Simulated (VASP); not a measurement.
Level of theory: LDA (Ceperley-Alder, Perdew-Zunger), VASP's LDA PAW potentials (set 64) (plane waves; VASP).

VASP ran on this input.

KPOINTS_OPT:
```
k-points along high-symmetry lines
15
Line-mode
Reciprocal
  0.000000   0.000000   0.000000 ! GAMMA
  0.500000   0.500000   0.000000 ! S

  0.000000   0.000000   0.000000 ! GAMMA
  0.000000   0.000000   0.500000 ! Z

  0.000000   0.000000   0.000000 ! GAMMA
  0.500000   0.000000   0.000000 ! X

  0.000000   0.000000   0.000000 ! GAMMA
  0.000000   0.500000   0.000000 ! Y

  0.000000   0.000000   0.000000 ! GAMMA
  0.500000   0.000000   0.500000 ! U

  0.000000   0.000000   0.000000 ! GAMMA
  0.000000   0.500000   0.500000 ! T

  0.500000   0.500000   0.000000 ! S
  0.500000   0.500000   0.500000 ! R

  0.000000   0.000000   0.500000 ! Z
  0.500000   0.500000   0.500000 ! R
```

### POSCAR
```
C
7.000270
  0.4999999644   0.0000000000   0.0000000000
  0.0000000000   0.3536208729   0.0000000000
  0.0000000000   0.0000000000   0.3574748307
C
4
Cart
  0.0001038959   0.0000000000   0.0000000000
  0.1248960952   0.0000000000   0.1787374153
  0.2501038781   0.1768104364   0.1787374153
  0.3748960774   0.1768104364   0.0000000000
```

KPOINTS:
```
Regular mesh
0
Gamma
  6 9 9
0 0 0
```

**INCAR**
```
ALGO  =  Normal
EDIFF  =  1E-6
ENCUT  =  520
ISIF  =  2
ISMEAR  =  0
LASPH  =  T
LCHARG  =  F
LORBIT  =  11
LREAL  =  F
LWAVE  =  T
NELM  =  100
PREC  =  Accurate
SIGMA  =  0.05
SYSTEM  =  C
```

POTCAR, in this order: C (LDA.64 set). Program: vasp_std.

What VASP printed:

**OUTCAR**
```
 ion  position               nearest neighbor table
   1  0.000  0.000  0.000-   4 1.52   4 1.52   2 1.53   2 1.53
   2  0.250  0.000  0.500-   3 1.52   3 1.52   1 1.53   1 1.53
   3  0.500  0.500  0.500-   2 1.52   2 1.52   4 1.53   4 1.53
   4  0.750  0.500  0.000-   1 1.52   1 1.52   3 1.53   3 1.53
  LATTYP: Found a simple orthorhombic cell.
 ALAT       =     2.4754415878
 B/A-ratio  =     1.0108985586
 C/A-ratio  =     1.4139435839
 Subroutine PRICEL returns following result:
  LATTYP: Found a body centered orthorhombic cell.
 ALAT       =     2.4754415878
 B/A-ratio  =     1.0108985586
 C/A-ratio  =     1.4139435839
 Subroutine GETGRP returns: Found  8 space group operations
The static configuration has the point symmetry C_2v.
 The point group associated with its full space group is D_2h.
The dynamic configuration has the point symmetry C_2v.
 Subroutine INISYM returns: Found  8 space group operations
 Subroutine IBZKPT returns following result:
 Found    100 irreducible k-points:

 Following reciprocal coordinates:
            Coordinates               Weight
  0.000000  0.000000  0.000000      1.000000
...
```

### OSZICAR
```
       N       E                     dE             d eps       ncg     rms          rms(c)
DAV:   1     0.284881401401E+02    0.28488E+02   -0.89759E+03  2400   0.133E+03
DAV:   2    -0.399943559551E+02   -0.68482E+02   -0.63664E+02  3436   0.219E+02
DAV:   3    -0.422638061617E+02   -0.22695E+01   -0.22585E+01  3112   0.381E+01
DAV:   4    -0.422828101094E+02   -0.19004E-01   -0.18988E-01  2924   0.407E+00
DAV:   5    -0.422831258004E+02   -0.31569E-03   -0.31560E-03  3052   0.463E-01    0.854E+00
DAV:   6    -0.409386220032E+02    0.13445E+01   -0.93768E-01  2596   0.770E+00    0.497E+00
DAV:   7    -0.404722620976E+02    0.46636E+00   -0.10548E+00  2716   0.827E+00    0.111E+00
DAV:   8    -0.404717137929E+02    0.54830E-03   -0.18976E-02  2940   0.120E+00    0.465E-02
DAV:   9    -0.404716997937E+02    0.13999E-04   -0.23357E-04  2832   0.135E-01    0.243E-02
DAV:  10    -0.404717042850E+02   -0.44913E-05   -0.68411E-06  2956   0.237E-02    0.398E-03
DAV:  11    -0.404717039106E+02    0.37448E-06   -0.89512E-07  1996   0.814E-03
   1 F= -.40471704E+02 E0= -.40471704E+02  d E =-.209292E-20
       N       E                     dE             ncg
       N       E                     dE             ncg
```

OUTCAR:
```
------------------------ aborting loop because EDIFF is reached ----------------------------------------
  FORCE on cell =-STRESS in cart. coord.  units (eV):
  Direction    XX          YY          ZZ          XY          YZ          ZX
  --------------------------------------------------------------------------------------
  Total        1.7434051      1.9192058      0.1225667      0.0000000      0.0000000      0.0000000
  in kB      128.8282709    141.8190009      9.0570211      0.0000000      0.0000000      0.0000000
  external PRESSURE =      93.2347643 kB  Pullay stress =       0.0000000 kB
  volume of cell :       21.68
      direct lattice vectors                 reciprocal lattice vectors
     3.500134751  0.000000000  0.000000000     0.285703286  0.000000000  0.000000000
     0.000000000  2.475441588  0.000000000     0.000000000  0.403968328  0.000000000
     0.000000000  0.000000000  2.502420333     0.000000000  0.000000000  0.399613121
 POSITION                                       TOTAL-FORCE (eV/Angst)
 -----------------------------------------------------------------------------------
      0.00073      0.00000      0.00000         0.000266     -0.000000      0.000000
      0.87431      0.00000      1.25121        -0.000266      0.000000      0.000000
      1.75079      1.23772      1.25121         0.000266      0.000000      0.000000
      2.62437      1.23772      0.00000        -0.000266      0.000000      0.000000
 -----------------------------------------------------------------------------------
    total drift:                               -0.000000     -0.000000     -0.000000
  FREE ENERGIE OF THE ION-ELECTRON SYSTEM (eV)
  ---------------------------------------------------
  free  energy   TOTEN  =       -40.4717039106 eV

  energy  without entropy=      -40.4717039106  energy(sigma->0) =      -40.47170391

 total charge

# of ion       s       p       d       tot
------------------------------------------
    1        0.827   1.801   0.000   2.628
    2        0.827   1.801   0.000   2.628
    3        0.827   1.801   0.000   2.628
    4        0.827   1.801   0.000   2.628
--------------------------------------------------
tot          3.307   7.205   0.000  10.513
```
(Selected blocks of OUTCAR.)

The compound is C in the diamond structure. This cell is a film held at an in-plane strain of -1 % and -1 %.
